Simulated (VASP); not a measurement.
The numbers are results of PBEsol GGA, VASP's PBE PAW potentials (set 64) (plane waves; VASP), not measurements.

VASP input:

INCAR:
```
SYSTEM=Tl
PREC=Accurate; ENCUT=400; LREAL=F
LASPH=T; ICHARG=11
EDIFF=1E-7; NELM=100; ALGO=Normal
LMAXMIX=4
ISMEAR=0; SIGMA=0.05
GGA=PS
LWAVE=F; LCHARG=F; LORBIT=11
```

KPOINTS:
```
k-points along high-symmetry lines
11
Line-mode
Reciprocal
  0.000000   0.000000   0.000000 ! GAMMA
  0.000000   0.000000   0.500000 ! X

  0.000000   0.000000   0.500000 ! X
 -0.500000   0.500000   0.500000 ! M

 -0.500000   0.500000   0.500000 ! M
  0.000000   0.000000   0.000000 ! GAMMA

  0.000000   0.000000   0.000000 ! GAMMA
  0.324423   0.324423  -0.324423 ! Z

 -0.324423   0.675577   0.324423 ! Z_0
 -0.500000   0.500000   0.500000 ! M

  0.000000   0.000000   0.500000 ! X
  0.250000   0.250000   0.250000 ! P

  0.250000   0.250000   0.250000 ! P
  0.000000   0.500000   0.000000 ! N

  0.000000   0.500000   0.000000 ! N
  0.000000   0.000000   0.000000 ! GAMMA
```

**POSCAR**
```
Tl
1
   -3.0546194002     3.0546194002     1.6126537200
    3.0546194002    -3.0546194002     1.6126537200
    3.0546194002     3.0546194002    -1.6126537200
Tl
2
Direct
  0.7500000000   0.2500000000   0.5000000000
  0.0000000000   0.0000000000   0.0000000000
```

POTCAR, in this order: Tl_d (PBE.64 set). Program: vasp_std. Read from the step before: CHGCAR.

The resulting files:

OSZICAR:
```
       N       E                     dE             d eps       ncg     rms          rms(c)
DAV:   1     0.102942669511E+03    0.10294E+03   -0.12449E+04  3128   0.114E+03
DAV:   2    -0.544204299165E+01   -0.10838E+03   -0.10684E+03  3282   0.259E+02
DAV:   3    -0.679657776700E+01   -0.13545E+01   -0.13472E+01  3518   0.275E+01
DAV:   4    -0.680443260881E+01   -0.78548E-02   -0.78543E-02  3536   0.223E+00
DAV:   5    -0.680452960750E+01   -0.96999E-04   -0.96999E-04  3517   0.243E-01
DAV:   6    -0.680453146107E+01   -0.18536E-05   -0.18534E-05  3601   0.310E-02
DAV:   7    -0.680453150772E+01   -0.46647E-07   -0.46957E-07  3556   0.483E-03
   1 F= -.68045315E+01 E0= -.68031419E+01  d E =-.277916E-02
```

### OUTCAR
```
 val. band max:        5.5022902709   @ k =  -0.3420   0.6580   0.3420

 cond. band min:       5.6069364484   @ k =   0.0000   0.0000   0.0000



 k-point     1 :       0.0000    0.0000    0.0000
  band No.  band energies     occupation
      1      -6.1952      2.00000
      2      -6.0229      2.00000
      3      -5.9965      2.00000
      4      -5.9934      2.00000
      5      -5.3907      2.00000
      6      -5.3907      2.00000
      7      -5.3727      2.00000
      8      -5.3727      2.00000
      9      -5.1957      2.00000
     10      -4.9482      2.00000
     11      -4.0382      2.00000
     12       2.9089      2.00000
     13       5.6069      0.67787
     14       5.6069      0.67785
     15      10.8035      0.00000
     16      13.4941      0.00000
     17      13.4941      0.00000

 k-point     2 :       0.0000    0.0000    0.0500
  band No.  band energies     occupation
      1      -6.1903      2.00000
      2      -6.0239      2.00000
      3      -5.9950      2.00000
      4      -5.9911      2.00000
      5      -5.3931      2.00000
      6      -5.3891      2.00000
      7      -5.3718      2.00000
      8      -5.3711      2.00000
      9      -5.1992      2.00000
     10      -4.9550      2.00000
     11      -4.0161      2.00000
     12       2.7608      2.00000
     13       5.6394      0.18242
     14       5.7196      0.00031
     15      10.8919      0.00000
     16      13.3115      0.00000
     17      13.3666      0.00000

 k-point     3 :       0.0000    0.0000    0.1000
  band No.  band energies     occupation
      1      -6.1756      2.00000
      2      -6.0268      2.00000
      3      -5.9995      2.00000
      4      -5.9751      2.00000
      5      -5.4008      2.00000
      6      -5.3845      2.00000
      7      -5.3693      2.00000
      8      -5.3663      2.00000
      9      -5.2098      2.00000
     10      -4.9746      2.00000
     11      -3.9495      2.00000
     12       2.3826      2.00000
...
```

The density is held fixed in this step, so its total energy and stress have no physical meaning. This cell is a metal: the "val. band max" and "cond. band min" lines only give levels on the path just below and above this run's Fermi level, not the edges of a gap. That Fermi level and the occupations are set from the path's k-points alone, so they can differ from those of a full mesh. Unless said otherwise, spin-orbit coupling is left out, though it shifts the bands of the heavy elements here.

The structure was generated: Tl was put into the beta-Sn type (I4_1/amd), which need not be its known phase. It was relaxed first. The points Z and Z_0 were set for the cell before relaxation, so they lie slightly off the zone boundary here.
